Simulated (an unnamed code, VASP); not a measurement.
## Zr2B2O7: VASP beside the unnamed code

```
O Zr B
1.0
     3.20233    4.11400    0.04228
     3.20233   -4.11400    0.04228
     0.95988    0.00000   -4.21101
O Zr B
7 2 2
Direct
  0.38287 0.08846 0.77516
  0.91154 0.61713 0.22484
  0.61713 0.91154 0.22484
  0.08846 0.38287 0.77516
  0.00000 0.00000 0.50000
  0.37482 0.37482 0.29088
  0.62518 0.62518 0.70912
  0.30487 0.69513 0.00000
  0.69513 0.30487 0.00000
  0.20467 0.20467 0.58129
  0.79533 0.79533 0.41871
```

The cell was built by a generator and needn't be a form met in nature.

Alike in both runs: functional r2SCAN; k mesh 4 × 4 × 4; no spin polarisation.

The unnamed code relaxed the structure, and its values are those at the end. VASP's run is a single point on that final structure, the one shown.

```csv
,VASP,unnamed code
version,VASP 6.6.1,unnamed code
potentials or method,"VASP PAW PBE potentials, release 64 (O, Zr_sv, B)",PAW plane waves
plane-wave cutoff (eV),520,500
occupations,"methfessel-paxton of order 1, width 0.1016 eV","cold, width 0.1016 eV"
valence electrons in the cell,72,72
```

```tsv
	VASP	unnamed code	unnamed code less VASP
gap on the k mesh at the Fermi level (eV)	3.54	3.56	+0.017
pressure (GPa)	0.6	0.0	-0.61
rms of the force components (eV/Å)	0.028	0.001	-0.0267
```

Caveats: the PAW data sets were made with another functional, which shifts forces and pressure a little (VASP). A k mesh can miss the band edges. r2SCAN opens gaps a little over a GGA but as a rule still falls short of measured ones.

Cost of the runs:

- unnamed code: 99 s of wall time on 2 threads of an Arm Neoverse V1, started by `dft run input.yaml --threads 2 --pin off --max-ram 3584MiB --backend cpu --events-out ev --progress --plain --runs-dir out`.

Each time is that of a single run on a host shared with other jobs, which can slow it. The unnamed code's time covers its whole relaxation, of 9 steps. The unnamed code was a development build. These times show the scale of the cost.
